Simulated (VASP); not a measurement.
Given:

```
WS2
1.0
    3.18532     0.00000     0.00000
   -1.59266     2.75856     0.00000
    0.00000     0.00000    19.07533
W S
1 2
Cartesian
  1.59266   0.91952   9.53767
  0.00000   1.83904   7.96596
  0.00000   1.83904  11.10938
```

All values below come from PBE GGA, VASP's PBE PAW potentials (set 64) (plane waves; VASP). Numerical set-up: 400 eV cut-off, Gaussian smearing of 0.050 eV, potentials W_sv S.

The cell holds a wide vacuum, so values per volume refer to the whole cell. Unless said otherwise, spin-orbit coupling is left out, though it shifts the bands of the heavy elements here.

Question: Predict the band gap (along the path) with the smallest direct gap where there is one.

Answer: 
- band gap (along the path): 1.82 eV
- smallest direct gap (along the path): 1.82 eV

Only differences to runs with the same potentials and settings are physical.

The cell is a sheet with vacuum, built from a generated structure.
